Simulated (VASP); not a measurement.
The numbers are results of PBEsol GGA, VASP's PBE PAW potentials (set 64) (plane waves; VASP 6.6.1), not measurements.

Input for VASP

**INCAR**
```
! general
SYSTEM =ZrO2
PREC   =Accurate
ENCUT  =400   ! plane-wave cut-off (eV)
LREAL  =.FALSE.   ! projection in real space or not
LASPH  =.TRUE.   ! aspherical one-centre terms

! electronic loop
EDIFF  =1E-6   ! SCF stop (eV)
NELM   =100   ! most electronic steps
ALGO   =Normal
LMAXMIX=4

! smearing
ISMEAR =0
SIGMA  =0.01   ! width (eV)

! functional
GGA    =PS   ! PBEsol

! ions
ISIF   =2

! output
LWAVE  =.FALSE.
LCHARG =.FALSE.
```

KPOINTS:
```
kpoints
0
gamma
  3 4 4
0.5 0.5 0.5
```

POSCAR:
```
ZrO2
1
    5.3954080000     0.0000000000     0.0000000000
    0.0000000000     5.1822530000     0.0000000000
    0.0000000000     0.0000000000     5.2092540000
Zr O
4 8
Direct
  0.0302700000   0.7335400000   0.7490600000
  0.9697300000   0.2664600000   0.2490600000
  0.4697300000   0.7335400000   0.2490600000
  0.5302700000   0.2664600000   0.7490600000
  0.2298800000   0.4633000000   0.5008400000
  0.7701200000   0.5367000000   0.0008400000
  0.2701200000   0.4633000000   0.0008400000
  0.7298800000   0.5367000000   0.5008400000
  0.3650300000   0.9326400000   0.6061100000
  0.6349700000   0.0673600000   0.1061100000
  0.1349700000   0.9326400000   0.1061100000
  0.8650300000   0.0673600000   0.6061100000
```

POTCAR, in this order: Zr_sv O (PBE.64 set). Program: vasp_std.

The resulting files:

File OSZICAR:
```
       N       E                     dE             d eps       ncg     rms          rms(c)
DAV:   1     0.794849323793E+03    0.79485E+03   -0.47126E+04   912   0.140E+03
DAV:   2    -0.733173514105E+02   -0.86817E+03   -0.84063E+03  1129   0.426E+02
DAV:   3    -0.137361857474E+03   -0.64045E+02   -0.63765E+02  1207   0.109E+02
DAV:   4    -0.142084910240E+03   -0.47231E+01   -0.47199E+01  1440   0.238E+01
DAV:   5    -0.142292059868E+03   -0.20715E+00   -0.20713E+00  1184   0.387E+00    0.465E+01
DAV:   6    -0.119901281968E+03    0.22391E+02   -0.12570E+02  1131   0.483E+01    0.204E+01
DAV:   7    -0.119759133324E+03    0.14215E+00   -0.99821E+00  1248   0.127E+01    0.108E+01
DAV:   8    -0.119630710988E+03    0.12842E+00   -0.88780E-01  1103   0.445E+00    0.128E+00
DAV:   9    -0.119634799900E+03   -0.40889E-02   -0.11680E-01  1200   0.125E+00    0.720E-01
DAV:  10    -0.119635367990E+03   -0.56809E-03   -0.28637E-02  1110   0.864E-01    0.277E-01
DAV:  11    -0.119635493632E+03   -0.12564E-03   -0.26407E-03  1120   0.250E-01    0.515E-02
DAV:  12    -0.119635505731E+03   -0.12099E-04   -0.28311E-04  1240   0.776E-02    0.529E-02
DAV:  13    -0.119635501836E+03    0.38951E-05   -0.13272E-04  1128   0.525E-02    0.192E-02
DAV:  14    -0.119635501073E+03    0.76223E-06   -0.38412E-05  1056   0.276E-02    0.108E-02
DAV:  15    -0.119635500672E+03    0.40114E-06   -0.19895E-06   744   0.787E-03
   1 F= -.11963550E+03 E0= -.11963550E+03  d E =-.367639E-20
```

OUTCAR:
```
------------------------ aborting loop because EDIFF is reached ----------------------------------------
  FORCE on cell =-STRESS in cart. coord.  units (eV):
  Direction    XX          YY          ZZ          XY          YZ          ZX
  --------------------------------------------------------------------------------------
  Total      -19.1928184    -20.1940016    -19.1632142      0.0000000      0.0000000      0.0000000
  in kB     -211.1207397   -222.1337420   -210.7950938      0.0000000      0.0000000      0.0000000
  external PRESSURE =    -214.6831918 kB  Pullay stress =       0.0000000 kB
  volume of cell :      145.65
      direct lattice vectors                 reciprocal lattice vectors
     5.395408000  0.000000000  0.000000000     0.185342795  0.000000000  0.000000000
     0.000000000  5.182253000  0.000000000     0.000000000  0.192966264  0.000000000
     0.000000000  0.000000000  5.209254000     0.000000000  0.000000000  0.191966067
 POSITION                                       TOTAL-FORCE (eV/Angst)
 -----------------------------------------------------------------------------------
      0.16332      3.80139      3.90204         0.146553      0.144415      0.027794
      5.23209      1.38086      1.29742        -0.146553     -0.144415      0.027794
      2.53438      3.80139      1.29742        -0.146553      0.144415      0.027794
      2.86102      1.38086      3.90204         0.146553     -0.144415      0.027794
      1.24030      2.40094      2.60900        -0.158789      0.169896     -0.004046
      4.15511      2.78132      0.00438         0.158789     -0.169896     -0.004046
      1.45741      2.40094      0.00438         0.158789      0.169896     -0.004046
      3.93800      2.78132      2.60900        -0.158789     -0.169896     -0.004046
      1.96949      4.83318      3.15738         0.012879      0.111128     -0.023748
      3.42592      0.34908      0.55275        -0.012879     -0.111128     -0.023748
      0.72822      4.83318      0.55275        -0.012879      0.111128     -0.023748
      4.66719      0.34908      3.15738         0.012879     -0.111128     -0.023748
 -----------------------------------------------------------------------------------
    total drift:                                0.000000      0.000000      0.000637
  FREE ENERGIE OF THE ION-ELECTRON SYSTEM (eV)
  ---------------------------------------------------
  free  energy   TOTEN  =      -119.6355006723 eV

  energy  without entropy=     -119.6355006723  energy(sigma->0) =     -119.63550067
```
(Selected blocks of OUTCAR.)

**OUTCAR**
```
 val. band max:        5.4048639219   @ k =   0.1667   0.3750   0.1250

 cond. band min:       9.1673475896   @ k =   0.1667   0.3750   0.3750


 Fermi energy:         5.4681757424

 k-point     1 :       0.1667    0.1250    0.1250
  band No.  band energies     occupation
      1     -42.2583      2.00000
      2     -42.2262      2.00000
      3     -42.2192      2.00000
      4     -42.2189      2.00000
      5     -20.6698      2.00000
      6     -20.6489      2.00000
      7     -20.6352      2.00000
      8     -20.4140      2.00000
      9     -20.3702      2.00000
     10     -20.3195      2.00000
     11     -20.2990      2.00000
     12     -20.2850      2.00000
     13     -20.2592      2.00000
     14     -20.2345      2.00000
     15     -20.1713      2.00000
     16     -20.1644      2.00000
     17     -11.6405      2.00000
     18     -10.7933      2.00000
     19     -10.6358      2.00000
     20     -10.6193      2.00000
     21     -10.1821      2.00000
     22     -10.1519      2.00000
     23     -10.0330      2.00000
     24      -9.9825      2.00000
     25       0.8279      2.00000
     26       0.9308      2.00000
     27       1.0091      2.00000
     28       1.2469      2.00000
     29       1.4596      2.00000
     30       1.8425      2.00000
     31       2.3374      2.00000
     32       2.5010      2.00000
     33       2.5886      2.00000
     34       2.7297      2.00000
     35       3.1327      2.00000
     36       3.2473      2.00000
     37       3.5226      2.00000
     38       3.6605      2.00000
     39       3.7950      2.00000
     40       3.9508      2.00000
     41       4.1929      2.00000
     42       4.3965      2.00000
     43       4.5800      2.00000
     44       4.6849      2.00000
     45       4.8256      2.00000
     46       5.0281      2.00000
     47       5.2569      2.00000
     48       5.3995      2.00000
     49       9.5493      0.00000
     50       9.6914      0.00000
     51       9.8480      0.00000
...
```

At this cut-off the stress carries a Pulay error, which pulls relaxed volumes low.

The structure comes from a computed database's ZrO2 entry; how it stands against other phases isn't given here. The cell was not relaxed at this level.
